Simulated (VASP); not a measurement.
# From one sheet to two: 1T-HfS2 monolayer, part 7 of 8

What are the lattice, gap and band positions of 1T-HfS2 monolayer, and what does a second sheet change?

VASP 6.6.1, plane waves and PAW; the level of theory is named at each step.

So far. Step 22 (Series over the interlayer distance, gap between the …): Energy at zero smearing: -47.34354 eV.

## Step 23: Series over the interlayer distance, gap between the sheets 6.874

Level of this step: PBE with D3(BJ); plane waves and PAW (Hf, S) (VASP).

The input, INCAR:

```
SYSTEM = HfS2
PREC = Normal
ENCUT = 350
EDIFF = 1E-06
NELM = 120
ISMEAR = 0
SIGMA = 0.03
LREAL = .FALSE.
ALGO = Fast
GGA = PE
IVDW = 12
NBANDS = 22
LASPH = .TRUE.
LORBIT = 11
LWAVE = .FALSE.
LCHARG = .FALSE.
KPAR = 4
IDIPOL = 3
LDIPOL = .TRUE.
DIPOL = 0.5 0.5 0.5
```

The input, POSCAR:

```
HfS2
1.0
    3.6019805965      0.0000000000      0.0000000000
   -1.8009902983      3.1194067006      0.0000000000
    0.0000000000      0.0000000000     25.9192979592
Hf S
2 4
Direct
    0.0000000000      0.0000000000      0.3113709145
    0.0000000000      0.0000000000      0.6886290855
    0.3333333300      0.6666666700      0.2552734519
    0.6666666700      0.3333333300      0.3673982721
    0.3333333300      0.6666666700      0.6326017279
    0.6666666700      0.3333333300      0.7447265481
```

The input, KPOINTS:

```
Automatic mesh
0
Gamma
12 12 1
0 0 0
```

The projector-augmented-wave data sets are Hf and S (PBE family, release 64).

On the command line:

```sh
$ mpirun -np 4 vasp_std
```

The program printed:

```text
[... set-up lines as in an earlier step ...]
 entering main loop
       N       E                     dE             d eps       ncg     rms          rms(c)
DAV:   1     0.181661491728E+03    0.18166E+03   -0.92738E+03   836   0.810E+02
DAV:   2    -0.241703277341E+02   -0.20583E+03   -0.19745E+03  1256   0.185E+02
DAV:   3    -0.488996749059E+02   -0.24729E+02   -0.24484E+02  1090   0.737E+01
DAV:   4    -0.495983371407E+02   -0.69866E+00   -0.69578E+00  1088   0.147E+01
[...]
RMM:  22    -0.458960721765E+02   -0.20452E-04   -0.14172E-06   571   0.514E-03    0.470E-03
RMM:  23    -0.458960759665E+02   -0.37900E-05   -0.36349E-07   509   0.268E-03    0.120E-03
RMM:  24    -0.458960765302E+02   -0.56375E-06   -0.29973E-07   453   0.223E-03
   1 F= -.47309502E+02 E0= -.47309502E+02  d E =-.591043E-17
```

Run time: 34 s. Hardware: 4 MPI ranks of AMD EPYC 7R43, shared host; peak memory 0.78 GiB; 2.2 min of CPU time.

Parts of OUTCAR (step 23):

```text
 Edisp (eV)   -1.41343

  Total       0.09175     0.09175    -0.02468    -0.00000     0.00000     0.00000
  in kB       0.50476     0.50476    -0.13578    -0.00000     0.00000     0.00000
  external pressure =        0.29 kB  Pullay stress =        0.00 kB

 POSITION                                       TOTAL-FORCE (eV/Angst)
 -----------------------------------------------------------------------------------
      0.00000      0.00000      8.07052         0.000000      0.000000     -0.011859
      0.00000      0.00000     17.84878         0.000000      0.000000      0.011859
     -0.00000      2.07960      6.61651         0.000000      0.000000     -0.016881
      1.80099      1.03980      9.52271        -0.000000     -0.000000      0.041021
     -0.00000      2.07960     16.39659        -0.000000      0.000000     -0.041021
      1.80099      1.03980     19.30279         0.000000     -0.000000      0.016881
 -----------------------------------------------------------------------------------
    total drift:                                0.000000      0.000000     -0.000000

  FREE ENERGIE OF THE ION-ELECTRON SYSTEM (eV)
  ---------------------------------------------------
  free  energy   TOTEN  =       -47.3095024241 eV

  energy  without entropy=      -47.3095024241  energy(sigma->0) =      -47.30950242

[... 2 parts as in an earlier step ...]

[... 1 further part left out ...]
[key lines of the parts left out:]
E-fermi :  -1.7267
```

Energy at zero smearing: -47.30950 eV.

## Step 24: Bilayer in a field, field -0.3

A field across the bilayer shifts the levels of one sheet against the other.

Edit INCAR of step 23 so:

```diff
@@ -20 +20,2 @@
 DIPOL = 0.5 0.5 0.5
+EFIELD = -0.3
```

The input, POSCAR:

```
HfS2
1.0
    3.6019805965      0.0000000000      0.0000000000
   -1.8009902983      3.1194067006      0.0000000000
    0.0000000000      0.0000000000     25.9192979592
Hf S
2 4
Direct
    0.0000000000      0.0000000000      0.3885334983
    0.0000000000      0.0000000000      0.6114665017
    0.3333333300      0.6666666700      0.3324360357
    0.6666666700      0.3333333300      0.4445608559
    0.3333333300      0.6666666700      0.5554391441
    0.6666666700      0.3333333300      0.6675639643
```

KPOINTS is that of step 23.

On the command line:

```sh
$ mpirun -np 4 vasp_std
```

The program printed:

```text
[... set-up lines as in an earlier step ...]
 entering main loop
       N       E                     dE             d eps       ncg     rms          rms(c)
DAV:   1     0.181871538420E+03    0.18187E+03   -0.93526E+03   836   0.811E+02
DAV:   2    -0.233327662949E+02   -0.20520E+03   -0.19676E+03  1264   0.188E+02
DAV:   3    -0.486869590521E+02   -0.25354E+02   -0.24947E+02  1076   0.754E+01
DAV:   4    -0.496311833956E+02   -0.94422E+00   -0.94035E+00  1154   0.169E+01
DAV:   5    -0.496669517648E+02   -0.35768E-01   -0.35754E-01  1206   0.311E+00    0.219E+01
RMM:   6    -0.460831137711E+02    0.35838E+01   -0.76454E+00   914   0.108E+01    0.126E+01
RMM:   7    -0.461372991490E+02   -0.54185E-01   -0.88936E+00   954   0.109E+01    0.435E+00
RMM:   8    -0.458730674461E+02    0.26423E+00   -0.15315E+00   893   0.593E+00    0.249E+00
RMM:   9    -0.458746094011E+02   -0.15420E-02   -0.16474E-01  1039   0.219E+00    0.116E+00
RMM:  10    -0.458743520749E+02    0.25733E-03   -0.42898E-02  1227   0.903E-01    0.379E-01
RMM:  11    -0.458734712406E+02    0.88083E-03   -0.58336E-03  1126   0.333E-01    0.181E-01
RMM:  12    -0.458731161439E+02    0.35510E-03   -0.19606E-03  1106   0.191E-01    0.698E-02
RMM:  13    -0.458731670997E+02   -0.50956E-04   -0.76869E-04  1246   0.108E-01    0.570E-02
RMM:  14    -0.458732351356E+02   -0.68036E-04   -0.20536E-04  1054   0.611E-02    0.314E-02
RMM:  15    -0.458733207430E+02   -0.85607E-04   -0.75925E-05  1091   0.370E-02    0.272E-02
RMM:  16    -0.458734172108E+02   -0.96468E-04   -0.32767E-05  1085   0.227E-02    0.105E-02
RMM:  17    -0.458735204610E+02   -0.10325E-03   -0.25020E-05  1006   0.186E-02    0.658E-03
RMM:  18    -0.458735476498E+02   -0.27189E-04   -0.69189E-06   925   0.983E-03    0.270E-03
RMM:  19    -0.458735767743E+02   -0.29125E-04   -0.39093E-06   824   0.772E-03    0.696E-03
RMM:  20    -0.458735782837E+02   -0.15093E-05   -0.77302E-07   667   0.392E-03    0.442E-03
RMM:  21    -0.458735978040E+02   -0.19520E-04   -0.36704E-06   794   0.665E-03    0.770E-03
RMM:  22    -0.458735985231E+02   -0.71903E-06   -0.38428E-07   598   0.302E-03
   1 F= -.47575663E+02 E0= -.47575663E+02  d E =-.861721E-20
```

Elapsed: 31 s, on 4 MPI ranks; peak memory 0.79 GiB.

Parts of OUTCAR (step 24):

```text
   NELECT =      32.0000    total number of electrons

 dipolmoment           0.000000      0.000000     -0.176461 electrons x Angstroem

 E-fermi :  -1.5771

 k-point     1 :       0.0000    0.0000    0.0000
  band No.  band energies     occupation
    ...
     12      -2.2606      2.00000
     13      -2.0846      2.00000
     14      -2.0846      2.00000
     15      -1.7616      2.00000
     16      -1.7616      2.00000
     17      -0.0138      0.00000
     18      -0.0138      0.00000
     19       0.2948      0.00000
     20       0.2948      0.00000
     21       0.6955      0.00000
    ...

 Edisp (eV)   -1.70206

  Total      -0.17784    -0.17784    -0.06881     0.00000    -0.00000    -0.00000
  in kB      -0.97835    -0.97835    -0.37857     0.00000    -0.00000    -0.00000
  external pressure =       -0.78 kB  Pullay stress =        0.00 kB

 POSITION                                       TOTAL-FORCE (eV/Angst)
 -----------------------------------------------------------------------------------
      0.00000      0.00000     10.07052         0.000000      0.000000      0.124756
      0.00000      0.00000     15.84878         0.000000      0.000000      0.107258
     -0.00000      2.07960      8.61651        -0.000000      0.000000     -0.071148
      1.80099      1.03980     11.52271         0.000000     -0.000000     -0.055258
     -0.00000      2.07960     14.39659        -0.000000      0.000000     -0.052914
      1.80099      1.03980     17.30279        -0.000000      0.000000     -0.052693
 -----------------------------------------------------------------------------------
    total drift:                               -0.000001     -0.000001      0.000324

  FREE ENERGIE OF THE ION-ELECTRON SYSTEM (eV)
  ---------------------------------------------------
  free  energy   TOTEN  =       -47.5756633088 eV

  energy  without entropy=      -47.5756633088  energy(sigma->0) =      -47.57566331

 vacuum level on the upper side and lower side of the slab         6.460         1.795

[... 8 parts as in an earlier step ...]

[... 9 further parts left out ...]
```

This step gave:

```yaml
electronic_cycles: 22
free_energy_toten: -47.58 eV
fermi_energy: -1.577 eV
dipole_moment: 0, 0, -0.1765 e·Å
gap_on_the_k_mesh: 0.8761 eV
least_direct_gap_on_the_k_mesh: 1.748 eV
```

Force by atom:

| atom | x (eV/Å) | y (eV/Å) | z (eV/Å) | size |
| --- | --- | --- | --- | --- |
| Hf1 | 0.000 | 0.000 | 0.125 | 0.125 |
| Hf2 | 0.000 | 0.000 | 0.107 | 0.107 |
| S3 | 0.000 | 0.000 | -0.071 | 0.071 |
| S4 | 0.000 | 0.000 | -0.055 | 0.055 |
| S5 | 0.000 | 0.000 | -0.053 | 0.053 |
| S6 | 0.000 | 0.000 | -0.053 | 0.053 |

Energy at zero smearing: -47.57566 eV.

## Step 25: Bilayer in a field, field -0.2

Edit INCAR of step 24 so:

```diff
@@ -20,2 +20,2 @@
 DIPOL = 0.5 0.5 0.5
-EFIELD = -0.3
+EFIELD = -0.2
```

POSCAR is that of step 24.

KPOINTS is that of step 24.

On the command line:

```sh
$ mpirun -np 4 vasp_std
```

The program printed:

```text
[... set-up lines as in an earlier step ...]
 entering main loop
       N       E                     dE             d eps       ncg     rms          rms(c)
DAV:   1     0.184615340853E+03    0.18462E+03   -0.93314E+03   836   0.811E+02
DAV:   2    -0.237299224304E+02   -0.20835E+03   -0.20060E+03  1252   0.188E+02
DAV:   3    -0.487097426469E+02   -0.24980E+02   -0.24649E+02  1062   0.747E+01
DAV:   4    -0.495580660891E+02   -0.84832E+00   -0.84522E+00  1160   0.161E+01
[...]
RMM:  24    -0.458588962382E+02   -0.24489E-05   -0.23309E-07   452   0.191E-03    0.106E-03
RMM:  25    -0.458588972654E+02   -0.10272E-05   -0.47632E-08   282   0.130E-03    0.700E-04
RMM:  26    -0.458588981212E+02   -0.85584E-06   -0.52164E-08   297   0.131E-03
   1 F= -.47560963E+02 E0= -.47560963E+02  d E =-.123184E-17
```

The job ended after 31 s (4 MPI ranks; peak memory 0.77 GiB; 2 min of CPU time).

From OUTCAR (step 25):

```text
 Edisp (eV)   -1.70206

  Total      -0.17772    -0.17772    -0.05241     0.00000     0.00000     0.00000
  in kB      -0.97772    -0.97772    -0.28833     0.00000     0.00000     0.00000
  external pressure =       -0.75 kB  Pullay stress =        0.00 kB

 POSITION                                       TOTAL-FORCE (eV/Angst)
 -----------------------------------------------------------------------------------
      0.00000      0.00000     10.07052        -0.000000      0.000000      0.086543
      0.00000      0.00000     15.84878         0.000000      0.000000      0.068279
     -0.00000      2.07960      8.61651         0.000000      0.000000     -0.049259
      1.80099      1.03980     11.52271        -0.000000     -0.000000     -0.038594
     -0.00000      2.07960     14.39659        -0.000000      0.000000     -0.033758
      1.80099      1.03980     17.30279        -0.000000      0.000000     -0.033211
 -----------------------------------------------------------------------------------
    total drift:                               -0.000001     -0.000001      0.000181

  FREE ENERGIE OF THE ION-ELECTRON SYSTEM (eV)
  ---------------------------------------------------
  free  energy   TOTEN  =       -47.5609629070 eV

  energy  without entropy=      -47.5609629070  energy(sigma->0) =      -47.56096291

[... 2 parts as in an earlier step ...]

[... 1 further part left out ...]
[key lines of the parts left out:]
E-fermi :  -1.6367
```

Energy at zero smearing: -47.56096 eV.

## Step 26: Bilayer in a field, field -0.1

Edit INCAR of step 25 so:

```diff
@@ -20,2 +20,2 @@
 DIPOL = 0.5 0.5 0.5
-EFIELD = -0.2
+EFIELD = -0.1
```

POSCAR is that of step 25.

KPOINTS is that of step 25.

On the command line:

```sh
$ mpirun -np 4 vasp_std
```

The program printed:

```text
[... set-up lines as in an earlier step ...]
 entering main loop
       N       E                     dE             d eps       ncg     rms          rms(c)
DAV:   1     0.186452627989E+03    0.18645E+03   -0.93188E+03   836   0.811E+02
DAV:   2    -0.238966726506E+02   -0.21035E+03   -0.20259E+03  1266   0.188E+02
DAV:   3    -0.487263121886E+02   -0.24830E+02   -0.24521E+02  1068   0.742E+01
DAV:   4    -0.495075340605E+02   -0.78122E+00   -0.77814E+00  1096   0.155E+01
[...]
RMM:  25    -0.458500730049E+02   -0.38624E-05   -0.83289E-07   538   0.347E-03    0.155E-03
RMM:  26    -0.458500741591E+02   -0.11543E-05   -0.31890E-07   410   0.243E-03    0.260E-03
RMM:  27    -0.458500748335E+02   -0.67436E-06   -0.63789E-08   312   0.141E-03
   1 F= -.47552140E+02 E0= -.47552140E+02  d E =-.241236E-18
```

Wall time 35 s (4 MPI ranks); peak memory 0.76 GiB.

OUTCAR, selected parts (step 26):

```text
 Edisp (eV)   -1.70206

  Total      -0.18366    -0.18366    -0.04401     0.00000     0.00000    -0.00000
  in kB      -1.01039    -1.01039    -0.24211     0.00000     0.00000    -0.00000
  external pressure =       -0.75 kB  Pullay stress =        0.00 kB

 POSITION                                       TOTAL-FORCE (eV/Angst)
 -----------------------------------------------------------------------------------
      0.00000      0.00000     10.07052        -0.000000     -0.000000      0.048069
      0.00000      0.00000     15.84878        -0.000000     -0.000000      0.029371
     -0.00000      2.07960      8.61651        -0.000000      0.000000     -0.027822
      1.80099      1.03980     11.52271         0.000000     -0.000000     -0.021409
     -0.00000      2.07960     14.39659        -0.000000      0.000000     -0.014821
      1.80099      1.03980     17.30279        -0.000000     -0.000000     -0.013388
 -----------------------------------------------------------------------------------
    total drift:                               -0.000000     -0.000000     -0.000022

  FREE ENERGIE OF THE ION-ELECTRON SYSTEM (eV)
  ---------------------------------------------------
  free  energy   TOTEN  =       -47.5521396193 eV

  energy  without entropy=      -47.5521396193  energy(sigma->0) =      -47.55213962

[... 2 parts as in an earlier step ...]

[... 1 further part left out ...]
[key lines of the parts left out:]
E-fermi :  -1.6765
```

Energy at zero smearing: -47.55214 eV.

## Step 27: Bilayer in a field, field -0.05

Edit INCAR of step 26 so:

```diff
@@ -20,2 +20,2 @@
 DIPOL = 0.5 0.5 0.5
-EFIELD = -0.1
+EFIELD = -0.05
```

POSCAR is that of step 26.

KPOINTS is that of step 26.

On the command line:

```sh
$ mpirun -np 4 vasp_std
```

The program printed:

```text
[... set-up lines as in an earlier step ...]
 entering main loop
       N       E                     dE             d eps       ncg     rms          rms(c)
DAV:   1     0.186933860305E+03    0.18693E+03   -0.93157E+03   836   0.811E+02
DAV:   2    -0.240362346544E+02   -0.21097E+03   -0.20312E+03  1278   0.188E+02
DAV:   3    -0.487510421250E+02   -0.24715E+02   -0.24433E+02  1056   0.741E+01
DAV:   4    -0.494994121788E+02   -0.74837E+00   -0.74585E+00  1098   0.153E+01
[...]
RMM:  25    -0.458478656092E+02   -0.27058E-05   -0.21344E-06   648   0.499E-03    0.414E-03
RMM:  26    -0.458478679740E+02   -0.23648E-05   -0.90088E-07   492   0.368E-03    0.819E-04
RMM:  27    -0.458478687539E+02   -0.77991E-06   -0.61098E-07   421   0.315E-03
   1 F= -.47549934E+02 E0= -.47549934E+02  d E =-.252915E-11
```

It took 38 s on 4 MPI ranks; peak memory 0.79 GiB.

From OUTCAR (step 27):

```text
 Edisp (eV)   -1.70206

  Total      -0.18627    -0.18627    -0.04213     0.00000     0.00000     0.00000
  in kB      -1.02477    -1.02477    -0.23179     0.00000     0.00000     0.00000
  external pressure =       -0.76 kB  Pullay stress =        0.00 kB

 POSITION                                       TOTAL-FORCE (eV/Angst)
 -----------------------------------------------------------------------------------
      0.00000      0.00000     10.07052        -0.000000     -0.000000      0.028794
      0.00000      0.00000     15.84878        -0.000000      0.000000      0.009929
     -0.00000      2.07960      8.61651         0.000000     -0.000000     -0.017733
      1.80099      1.03980     11.52271        -0.000000      0.000000     -0.012171
     -0.00000      2.07960     14.39659         0.000000      0.000000     -0.006015
      1.80099      1.03980     17.30279         0.000000      0.000000     -0.002804
 -----------------------------------------------------------------------------------
    total drift:                               -0.000000     -0.000000     -0.000041

  FREE ENERGIE OF THE ION-ELECTRON SYSTEM (eV)
  ---------------------------------------------------
  free  energy   TOTEN  =       -47.5499335397 eV

  energy  without entropy=      -47.5499335397  energy(sigma->0) =      -47.54993354

[... 2 parts as in an earlier step ...]

[... 1 further part left out ...]
[key lines of the parts left out:]
E-fermi :  -1.7413
```

Energy at zero smearing: -47.54993 eV.

## Step 28: Bilayer in a field, field 0

Edit INCAR of step 27 so:

```diff
@@ -20,2 +20 @@
 DIPOL = 0.5 0.5 0.5
-EFIELD = -0.05
```

POSCAR is that of step 27.

KPOINTS is that of step 27.

On the command line:

```sh
$ mpirun -np 4 vasp_std
```

The program printed:

```text
[... set-up lines as in an earlier step ...]
 entering main loop
       N       E                     dE             d eps       ncg     rms          rms(c)
[... 27 cycles as in an earlier step ...]
   1 F= -.47549199E+02 E0= -.47549199E+02  d E =-.746574E-11
```

It took 38 s on 4 MPI ranks; peak memory 0.76 GiB.

Parts of OUTCAR (step 28):

```text
 Edisp (eV)   -1.70206

[... 6 parts as in an earlier step ...]

[... 1 further part left out ...]
[key lines of the parts left out:]
E-fermi :  -1.7522
```

Energy at zero smearing: -47.54920 eV.

## Step 29: Bilayer in a field, field 0.05

Edit INCAR of step 28 so:

```diff
@@ -20 +20,2 @@
 DIPOL = 0.5 0.5 0.5
+EFIELD = 0.05
```

POSCAR is that of step 28.

KPOINTS is that of step 28.

On the command line:

```sh
$ mpirun -np 4 vasp_std
```

The program printed:

```text
[... set-up lines as in an earlier step ...]
 entering main loop
       N       E                     dE             d eps       ncg     rms          rms(c)
DAV:   1     0.186980667245E+03    0.18698E+03   -0.93153E+03   836   0.811E+02
DAV:   2    -0.239119942870E+02   -0.21089E+03   -0.20303E+03  1262   0.187E+02
DAV:   3    -0.487448193930E+02   -0.24833E+02   -0.24531E+02  1038   0.739E+01
DAV:   4    -0.494956294647E+02   -0.75081E+00   -0.74755E+00  1088   0.153E+01
[...]
RMM:  24    -0.458478660112E+02   -0.72575E-05   -0.45622E-07   472   0.276E-03    0.146E-03
RMM:  25    -0.458478676570E+02   -0.16458E-05   -0.41894E-07   506   0.257E-03    0.289E-03
RMM:  26    -0.458478683438E+02   -0.68681E-06   -0.10491E-07   332   0.158E-03
   1 F= -.47549933E+02 E0= -.47549933E+02  d E =-.501467E-20
```

Elapsed: 36 s, on 4 MPI ranks; peak memory 0.77 GiB; 2.3 min of CPU time.

OUTCAR, selected parts (step 29):

```text
 Edisp (eV)   -1.70206

  Total      -0.17944    -0.17944    -0.04059     0.00000     0.00000     0.00000
  in kB      -0.98719    -0.98719    -0.22332     0.00000     0.00000     0.00000
  external pressure =       -0.73 kB  Pullay stress =        0.00 kB

 POSITION                                       TOTAL-FORCE (eV/Angst)
 -----------------------------------------------------------------------------------
      0.00000      0.00000     10.07052        -0.000000      0.000000     -0.009967
      0.00000      0.00000     15.84878        -0.000000      0.000000     -0.028785
     -0.00000      2.07960      8.61651         0.000000     -0.000000      0.003390
      1.80099      1.03980     11.52271         0.000000     -0.000000      0.005503
     -0.00000      2.07960     14.39659        -0.000000      0.000000      0.012609
      1.80099      1.03980     17.30279        -0.000000      0.000000      0.017250
 -----------------------------------------------------------------------------------
    total drift:                                0.000000      0.000000      0.000020

  FREE ENERGIE OF THE ION-ELECTRON SYSTEM (eV)
  ---------------------------------------------------
  free  energy   TOTEN  =       -47.5499331296 eV

  energy  without entropy=      -47.5499331296  energy(sigma->0) =      -47.54993313

[... 2 parts as in an earlier step ...]

[... 1 further part left out ...]
[key lines of the parts left out:]
E-fermi :  -1.6840
```

Energy at zero smearing: -47.54993 eV.

[end of part 7 of 8]

[Lines on the potential files, build, host, timing and source positions are cut from VASP's logs without a mark.]

[Logs are printed without paths, hosts, clocks, repeated set-up lines and the standing remarks that a program may print on its own settings, such as how far it seeks lower states.]

[Hosts, paths, dates, database ids (printed as entryN), source tags and the programs' standing remarks are cut or masked in the printed files.]

[Runs that stopped without an error message from VASP are left out.]

[In band tables of VASP the shares of atoms and orbitals are scaled to a sum of 1 inside the atoms' spheres.]
